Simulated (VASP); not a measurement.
VASP runs on HfC (rock salt) share one base input (PBE GGA, plane waves, VASP's PBE PAW potentials (set 64)) and change the settings named in each case.

INCAR:
```
! general
SYSTEM =HfC
PREC   =Accurate
ENCUT  =520
LREAL  =.False.
LASPH  =.True.

! electronic loop
EDIFF  =1E-6
NELM   =100
ALGO   =Normal
LMAXMIX=6

! smearing
ISMEAR =1
SIGMA  =0.1

! functional
GGA    =PE

! ions
ISIF   =2

! output
LWAVE  =.False.
LCHARG =.False.
```

KPOINTS:
```
Automatic mesh
0
G
  12 12 12
0 0 0
```

### POSCAR
```
HfC
3.3465950
  0.0000000000   0.7071067757   0.7071067757
  0.7071067757   0.0000000000   0.7071067757
  0.7071067757   0.7071067757   0.0000000000
Hf C
1 1
Cart
  0.0000000000   0.0000000000   0.0000000000
  0.7071067757   0.7071067757   0.7071067757
```

POTCAR, in this order: Hf_pv C (PBE.64 set). Program: vasp_std.

```tsv
change	electronic steps
base run	13
ALGO = Fast	15
ALGO = VeryFast	21
ALGO = All	18
ALGO = Damped	26
ALGO = Conjugate	18
```

The compound is HfC in the rock salt structure. The cell was not relaxed at this level.
